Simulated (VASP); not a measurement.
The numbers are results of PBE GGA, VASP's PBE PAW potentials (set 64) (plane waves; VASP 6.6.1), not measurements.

The input files of a VASP run:

**INCAR**
```
SYSTEM = La
PREC = Accurate
ENCUT = 300
EDIFF = 1E-6
NELM = 100
ALGO = Normal
LREAL = .FALSE.
LASPH = .TRUE.
ISMEAR = -1
SIGMA = 0.1
GGA = PE
LMAXMIX = 6
LWAVE = .FALSE.
LCHARG = .FALSE.
ISIF = 2
```

KPOINTS:
```
Regular mesh
0
gamma
  10 10 5
0 0 0
```

POSCAR:
```
La
1.0
  3.7609530000   0.0000000000   0.0000000000
 -1.8804760000   3.2570800000   0.0000000000
  0.0000000000   0.0000000000   6.1062600000
La
2
direct
  0.3360250000   0.6530290000   0.2570780000
  0.6639750000   0.3469710000   0.7429220000
```

POTCAR, in this order: La (PBE.64 set). Program: vasp_std.

Output

OSZICAR:
```
       N       E                     dE             d eps       ncg     rms          rms(c)
DAV:   1     0.219771951584E+03    0.21977E+03   -0.60344E+03  7607   0.129E+03
DAV:   2     0.208547661451E+02   -0.19892E+03   -0.19749E+03 11447   0.339E+02
DAV:   3    -0.615014241600E+01   -0.27005E+02   -0.26528E+02 13152   0.138E+02
DAV:   4    -0.947337784241E+01   -0.33232E+01   -0.32807E+01 15089   0.424E+01
DAV:   5    -0.976576705463E+01   -0.29239E+00   -0.29109E+00 12472   0.123E+01    0.327E+00
DAV:   6    -0.976062685220E+01    0.51402E-02   -0.74938E-01 15112   0.602E+00    0.170E+00
DAV:   7    -0.975459609705E+01    0.60308E-02   -0.72586E-02 13249   0.211E+00    0.924E-01
DAV:   8    -0.975337033897E+01    0.12258E-02   -0.19828E-02 13760   0.118E+00    0.181E-01
DAV:   9    -0.975394700574E+01   -0.57667E-03   -0.16214E-03 15088   0.330E-01    0.140E-01
DAV:  10    -0.975445812873E+01   -0.51112E-03   -0.88055E-04 14568   0.203E-01    0.900E-02
DAV:  11    -0.975482917181E+01   -0.37104E-03   -0.17749E-03 13348   0.279E-01    0.124E-02
DAV:  12    -0.975484402043E+01   -0.14849E-04   -0.13128E-04 15120   0.118E-01    0.836E-03
DAV:  13    -0.975484542282E+01   -0.14024E-05   -0.11887E-05 14824   0.247E-02    0.705E-03
DAV:  14    -0.975484587267E+01   -0.44985E-06   -0.74654E-06 14080   0.195E-02
   1 F= -.97548459E+01 E0= -.96911492E+01  d E =-.127393E+00
```

### OUTCAR
```
------------------------ aborting loop because EDIFF is reached ----------------------------------------
  FORCE on cell =-STRESS in cart. coord.  units (eV):
  Direction    XX          YY          ZZ          XY          YZ          ZX
  --------------------------------------------------------------------------------------
  Total        0.1610326      0.0316513      0.0861915     -0.0544992     -0.0266267      0.0215754
  in kB        3.4492342      0.6779545      1.8461762     -1.1673437     -0.5703301      0.4621341
  external PRESSURE =       1.9911216 kB  Pullay stress =       0.0000000 kB
  volume of cell :       74.80
      direct lattice vectors                 reciprocal lattice vectors
     3.760953000  0.000000000  0.000000000     0.265890055  0.153511694  0.000000000
    -1.880476000  3.257080000  0.000000000     0.000000000  0.307023469  0.000000000
     0.000000000  0.000000000  6.106260000     0.000000000  0.000000000  0.163766364
 POSITION                                       TOTAL-FORCE (eV/Angst)
 -----------------------------------------------------------------------------------
      0.03577      2.12697      1.56979        -0.007728      0.020297     -0.131134
      1.84471      1.13011      4.53647         0.007728     -0.020297      0.131134
 -----------------------------------------------------------------------------------
    total drift:                               -0.000000      0.000000      0.000000
  FREE ENERGIE OF THE ION-ELECTRON SYSTEM (eV)
  ---------------------------------------------------
  free  energy   TOTEN  =        -9.7548458727 eV

  energy  without entropy=       -9.6274524735  energy(sigma->0) =       -9.69114917
```
(Selected blocks of OUTCAR.)

At this cut-off the stress carries a Pulay error, which pulls relaxed volumes low.

The structure was generated: La was put into an ordered model structure, which need not be its known phase. The cell was not relaxed at this level, atoms are displaced from their ideal sites.
